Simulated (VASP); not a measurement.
Energy against volume of Be2C (antifluorite). Computed with revPBE GGA, VASP's PBE PAW potentials (set 64) (plane waves; VASP). Run with 520 eV cut-off, 9×9×9 Γ-centred mesh, Gaussian smearing of 0.050 eV, potentials Be C.

```json
[
 {"V (Å³/atom)": "6.480", "E (eV/atom)": "-5.52251"},
 {"V (Å³/atom)": "6.687", "E (eV/atom)": "-5.53471"},
 {"V (Å³/atom)": "6.894", "E (eV/atom)": "-5.53831"},
 {"V (Å³/atom)": "7.100", "E (eV/atom)": "-5.53438"}
]
```

Problem. Fit these four points and predict the energy of the run at 7.307 Å³/atom.

Solution. A cubic in V^(−2/3), the third-order Birch-Murnaghan form, passes through the four points with V0 = 6.88 Å³/atom and B0 = 196 GPa, and gives -5.5238 eV/atom there. The run gave -5.5239 eV/atom, -0.1 meV/atom from the fit; all five points give B0 = 195 GPa.

The compound is Be2C in the antifluorite structure. It was relaxed first.
